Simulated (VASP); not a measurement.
These are PBE GGA, VASP's PBE PAW potentials (set 64) (plane waves; VASP) values and carry that method's errors.

Input for VASP

File POSCAR:
```
TiSi2
1.0
  1.7651050000  -6.7592800000   0.0000000000
  1.7651050000   6.7592800000   0.0000000000
  0.0000000000   0.0000000000   3.5651700000
Ti Si
2 4
Direct
  0.8893430000   0.0938510000   0.7450450000
  0.1150630000   0.9122340000   0.2648940000
  0.5746540000   0.4505360000   0.7602670000
  0.4499490000   0.5637600000   0.2307900000
  0.2334500000   0.7424050000   0.7407830000
  0.7375410000   0.2372140000   0.2582200000
```

INCAR:
```
SYSTEM = TiSi2
PREC = Accurate
ENCUT = 300
EDIFF = 1E-6
NELM = 100
ALGO = Normal
LREAL = .FALSE.
LASPH = .TRUE.
ISMEAR = 0
SIGMA = 0.2
GGA = PE
LMAXMIX = 4
LWAVE = .FALSE.
LCHARG = .FALSE.
ISIF = 2
```

**KPOINTS**
```
kpoints
0
Gamma
8 8 8
```

POTCAR, in this order: Ti_sv Si (PBE.64 set). Program: vasp_std.

What VASP printed:

### OUTCAR
```
 ion  position               nearest neighbor table
   1  0.889  0.094  0.745-   4 2.51   4 2.58   4 2.59   6 2.64   4 2.65   5 2.70   6 2.71   5 2.72
                             3 2.79   3 2.88
   2  0.115  0.912  0.265-   3 2.55   3 2.56   3 2.57   3 2.58   5 2.58   6 2.62   5 2.70   6 2.74
                             4 2.76   4 2.79
   3  0.575  0.451  0.760-   4 2.32   4 2.48   2 2.55   2 2.56   2 2.57   2 2.58   1 2.79   1 2.88
                             5 3.00   5 3.10   6 3.10   6 3.11
   4  0.450  0.564  0.231-   3 2.32   3 2.48   1 2.51   1 2.58   1 2.59   1 2.65   2 2.76   2 2.79
                             6 3.11
   5  0.233  0.742  0.741-   6 2.46   6 2.47   6 2.55   6 2.56   2 2.58   2 2.70   1 2.70   1 2.72
                             3 3.00   3 3.10
   6  0.738  0.237  0.258-   5 2.46   5 2.47   5 2.55   5 2.56   2 2.62   1 2.64   1 2.71   2 2.74
                             3 3.10   3 3.11   4 3.11
  LATTYP: Found a base centered orthorhombic cell.
 ALAT       =     3.5302100000
 B/A-ratio  =     3.8293925857
 C/A-ratio  =     1.0099030936
 Subroutine PRICEL returns:
 Original cell was already a primitive cell.
 Subroutine GETGRP returns: Found  1 space group operations
The static configuration has the point symmetry C_1 .
The dynamic configuration has the point symmetry C_1 .
 Subroutine INISYM returns: Found  1 space group operations
 Subroutine IBZKPT returns following result:
 Found    260 irreducible k-points:
...
```

**OSZICAR**
```
       N       E                     dE             d eps       ncg     rms          rms(c)
DAV:   1     0.298163615713E+03    0.29816E+03   -0.14517E+04 12728   0.122E+03
DAV:   2    -0.368848629800E+01   -0.30185E+03   -0.29897E+03 12856   0.397E+02
DAV:   3    -0.420336661190E+02   -0.38345E+02   -0.37874E+02 22512   0.117E+02
DAV:   4    -0.443970957981E+02   -0.23634E+01   -0.23568E+01 16640   0.273E+01
DAV:   5    -0.445329604450E+02   -0.13586E+00   -0.13580E+00 19856   0.592E+00    0.189E+01
DAV:   6    -0.415123113155E+02    0.30206E+01   -0.50928E+01 18008   0.498E+01    0.788E+00
DAV:   7    -0.407301172611E+02    0.78219E+00   -0.13954E+01 17152   0.250E+01    0.556E+00
DAV:   8    -0.407151484217E+02    0.14969E-01   -0.25420E+00 18384   0.946E+00    0.297E+00
DAV:   9    -0.406093171133E+02    0.10583E+00   -0.13936E+00 18144   0.652E+00    0.916E-01
DAV:  10    -0.406025397471E+02    0.67774E-02   -0.97631E-02 17112   0.221E+00    0.450E-01
DAV:  11    -0.406029255874E+02   -0.38584E-03   -0.30802E-03 16584   0.466E-01    0.121E-01
DAV:  12    -0.406029579917E+02   -0.32404E-04   -0.20569E-04 18024   0.116E-01    0.258E-02
DAV:  13    -0.406029502597E+02    0.77320E-05   -0.39767E-05 18968   0.390E-02    0.146E-02
DAV:  14    -0.406029494766E+02    0.78312E-06   -0.50003E-06 14568   0.216E-02
   1 F= -.40602949E+02 E0= -.40587098E+02  d E =-.317023E-01
```

### OUTCAR
```
------------------------ aborting loop because EDIFF is reached ----------------------------------------
  FORCE on cell =-STRESS in cart. coord.  units (eV):
  Direction    XX          YY          ZZ          XY          YZ          ZX
  --------------------------------------------------------------------------------------
  Total        1.1538127      0.4628264      1.3422176      0.0511523      0.2786612     -0.0589018
  in kB       21.7302472      8.7166072     25.2785575      0.9633730      5.2481453     -1.1093228
  external PRESSURE =      18.5751373 kB  Pullay stress =       0.0000000 kB
  volume of cell :       85.07
      direct lattice vectors                 reciprocal lattice vectors
     1.765105000 -6.759280000  0.000000000     0.283269267 -0.073972376  0.000000000
     1.765105000  6.759280000  0.000000000     0.283269267  0.073972376  0.000000000
     0.000000000  0.000000000  3.565170000     0.000000000  0.000000000  0.280491533
 POSITION                                       TOTAL-FORCE (eV/Angst)
 -----------------------------------------------------------------------------------
      1.73544     -5.37695      2.65621         0.510058      0.338857     -0.253967
      1.81329      5.38830      0.94439        -0.365973     -0.117004     -0.475566
      1.80957     -0.83895      2.71048        -0.092918      0.104921     -0.488421
      1.78930      0.76928      0.82281        -0.358509      0.253998      1.072271
      1.72249      3.44017      2.64102         0.104793     -0.478831      0.520098
      1.72054     -3.38185      0.92060         0.202548     -0.101942     -0.374414
 -----------------------------------------------------------------------------------
    total drift:                               -0.000221      0.000152     -0.000068
  FREE ENERGIE OF THE ION-ELECTRON SYSTEM (eV)
  ---------------------------------------------------
  free  energy   TOTEN  =       -40.6029494766 eV

  energy  without entropy=      -40.5712472151  energy(sigma->0) =      -40.58709835
```
(Selected blocks of OUTCAR.)

At this cut-off the stress carries a Pulay error, which pulls relaxed volumes low.

The structure comes from a computed database's TiSi2 entry; how it stands against other phases isn't given here. The cell was not relaxed at this level, atoms are displaced from their ideal sites.
